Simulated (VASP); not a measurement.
# C₂H₆S, nudged elastic band: which settings are enough?

C₂H₆S, molecule in box, 9 atoms in the cell. PBE, nudged elastic band; PAW potentials C, S, H (PBE set). VASP 6.6.1.

Wanted: barrier within 0.02 eV.

Path: methyl rotation in CH3SCH3; Moving images: 3.

The series start from Cutoff ENCUT (eV): 400; SCF threshold EDIFF (eV): 1e-5; PREC: Normal; LREAL: no. Each series keeps the choices made before it, and each single choice may use up half of a tolerance. Times cover all steps of a run.

## Cutoff ENCUT (eV)

| Cutoff ENCUT (eV) | Barrier (eV) |
|---|---|
| 350 | 0.087 |
| 400 | 0.086 |
| 450 | 0.086 |
| 500 | 0.086 |
| 550 | 0.086 |
| 600 (reference) | 0.086 |

Chosen: 350, the loosest value from which every tighter one stays within half of the tolerance.

## SCF threshold EDIFF (eV)

| SCF threshold EDIFF (eV) | Barrier (eV) |
|---|---|
| 0.001 | 0.088 |
| 0.0001 | 0.087 |
| 1e-5 | 0.087 |
| 1e-6 (reference) | 0.087 |

Chosen: 0.001.

## PREC

| PREC | Barrier (eV) | Time (s) |
|---|---|---|
| Normal | 0.088 | 79 |
| Accurate | 0.088 | 140 |

Chosen: Normal; no other choice that stays within half of the tolerance saves 30 % of the time.

## LREAL

| LREAL | Barrier (eV) | Time (s) |
|---|---|---|
| no | 0.088 | 79 |
| Auto | 0.088 | 81 |

Chosen: no.

## All choices together

| Input | Barrier (eV) | Time (s) |
|---|---|---|
| chosen settings | 0.088 | 79 |
| reference settings throughout | 0.086 | 178 |

The tolerance is met.

## The input

INCAR.step1:
```
SYSTEM = H6C2S
ALGO = Normal ; EDIFF = 0.001
EDIFFG = -0.02 ; ENCUT = 350
IBRION = 2 ; ISIF = 2
ISMEAR = 0 ; ISYM = 0
LASPH = .True. ; LCHARG = .False.
LREAL = .False. ; LWAVE = .False.
NELM = 100 ; NSW = 100
POTIM = 0.5 ; PREC = Normal
SIGMA = 0.01
```

INCAR.step3, as INCAR.step1 but for:
```
- EDIFFG = -0.02
- IBRION = 2
- ISIF = 2
- POTIM = 0.5
+ EDIFFG = -0.05
+ IBRION = 1
+ IMAGES = 3
+ POTIM = 0.3
+ SPRING = -5
```

KPOINTS:
```
k-points
0
Gamma
  1 1 1
```

00/POSCAR:
```
H6C2S
1.0
    8.0000000000      0.0000000000      0.0000000000
    0.0000000000     11.5000000000      0.0000000000
    0.0000000000      0.0000000000     10.0000000000
C S H
2 1 6
Direct
    0.5001323589      0.6180012433      0.4919280603
    0.5001333852      0.3784592851      0.4919124565
    0.5001309078      0.4982214263      0.6087457223
    0.5001326025      0.6985929013      0.5511464634
    0.6127478118      0.6166508679      0.4284399324
    0.3875171766      0.6166517954      0.4284400490
    0.5001336260      0.2978678693      0.5511242777
    0.3875173135      0.3798130933      0.4284272020
    0.6127483850      0.3798144095      0.4284272204
```

01/POSCAR:
```
H6C2S
1.0
    8.0000000000      0.0000000000      0.0000000000
    0.0000000000     11.5000000000      0.0000000000
    0.0000000000      0.0000000000     10.0000000000
C S H
2 1 6
Direct
    0.4993549111      0.6148187723      0.4945550831
    0.4997490041      0.3787556169      0.4921227561
    0.4997785246      0.4972536020      0.6104877570
    0.5639343674      0.6904287517      0.5375811353
    0.5646689033      0.5976907866      0.3994722667
    0.3743486530      0.6465531865      0.4662179645
    0.4997595615      0.2980896398      0.5503612174
    0.3877034130      0.3804415549      0.4288581453
    0.6118962294      0.3800409808      0.4289350586
```

02/POSCAR:
```
H6C2S
1.0
    8.0000000000      0.0000000000      0.0000000000
    0.0000000000     11.5000000000      0.0000000000
    0.0000000000      0.0000000000     10.0000000000
C S H
2 1 6
Direct
    0.4994523064      0.6172494090      0.4923431866
    0.4994523064      0.3795680177      0.4923431866
    0.4994523064      0.4984087134      0.6101417866
    0.6120031936      0.6686074314      0.5100663999
    0.5019660175      0.5855392563      0.3893821922
    0.3905105175      0.6732171412      0.5063619725
    0.4994523064      0.2986968003      0.5494428866
    0.3879968064      0.3813930612      0.4292548866
    0.6109078064      0.3813930612      0.4292548866
```

03/POSCAR:
```
H6C2S
1.0
    8.0000000000      0.0000000000      0.0000000000
    0.0000000000     11.5000000000      0.0000000000
    0.0000000000      0.0000000000     10.0000000000
C S H
2 1 6
Direct
    0.5004529115      0.6150842402      0.4944136080
    0.4993051552      0.3787791659      0.4927770493
    0.4988157655      0.4977005813      0.6104783062
    0.6277787904      0.6433602371      0.4681516155
    0.4382669551      0.5978411345      0.3980490429
    0.4384124750      0.6930613146      0.5343300107
    0.4992235304      0.2982313424      0.5512777499
    0.3873932311      0.3797042280      0.4293395449
    0.6115447531      0.3803106475      0.4297744565
```

04/POSCAR:
```
H6C2S
1.0
    8.0000000000      0.0000000000      0.0000000000
    0.0000000000     11.5000000000      0.0000000000
    0.0000000000      0.0000000000     10.0000000000
C S H
2 1 6
Direct
    0.5010351376      0.6179205512      0.4907253539
    0.4990878791      0.3784977501      0.4932209904
    0.4982245309      0.4991281919      0.6087031337
    0.6142249546      0.6156033591      0.4280034288
    0.3891943108      0.6170815704      0.4263898610
    0.5014517532      0.6990031413      0.5490892884
    0.4989335416      0.2981540342      0.5529627594
    0.3869485401      0.3791236009      0.4292313235
    0.6120929195      0.3795606925      0.4302652449
```

POSCAR.step1:
```
H6C2S
1.0
    8.0000000000      0.0000000000      0.0000000000
    0.0000000000     11.5000000000      0.0000000000
    0.0000000000      0.0000000000     10.0000000000
C S H
2 1 6
Direct
    0.5001326186      0.6170710169      0.4921051760
    0.5001326186      0.3793896256      0.4921051760
    0.5001326186      0.4982303213      0.6099037760
    0.5001326186      0.6979422343      0.5492048760
    0.6115881186      0.6152459735      0.4290168760
    0.3886771186      0.6152459735      0.4290168760
    0.5001326186      0.2985184082      0.5492048760
    0.3886771186      0.3812146691      0.4290168760
    0.6115881186      0.3812146691      0.4290168760
```

POSCAR.step2:
```
H6C2S
1.0
    8.0000000000      0.0000000000      0.0000000000
    0.0000000000     11.5000000000      0.0000000000
    0.0000000000      0.0000000000     10.0000000000
C S H
2 1 6
Direct
    0.4994523064      0.6176061931      0.4928192078
    0.4994523064      0.3799248018      0.4928192078
    0.4994523064      0.4987654975      0.6106178078
    0.6120031936      0.6099378255      0.4317894476
    0.3905105175      0.6138037069      0.4270926049
    0.5019660175      0.7014815918      0.5440723852
    0.4994523064      0.2990535844      0.5499189078
    0.3879968064      0.3817498453      0.4297309078
    0.6109078064      0.3817498453      0.4297309078
```

Commands (each step's output is kept before the next begins):
```
cat potpaw_PBE.64/C/POTCAR potpaw_PBE.64/S/POTCAR potpaw_PBE.64/H/POTCAR > POTCAR
cp INCAR.step1 INCAR
cp POSCAR.step1 POSCAR
mpirun -np 2 vasp_gam > vasp.out
cp POSCAR.step2 POSCAR
mpirun -np 2 vasp_gam > vasp.out
# 00 and 04 hold the relaxed ends, the second shifted as a whole so that the mean position stays; the images between are interpolated (pair-distance (IDPP), through a guessed midpoint)
cp INCAR.step3 INCAR
mpirun -np 3 vasp_gam > vasp.out
```

The chosen input took VASP 6.6.1 79 s on up to 3 cores (AMD EPYC 9R45 (Zen 5)), a shared host.
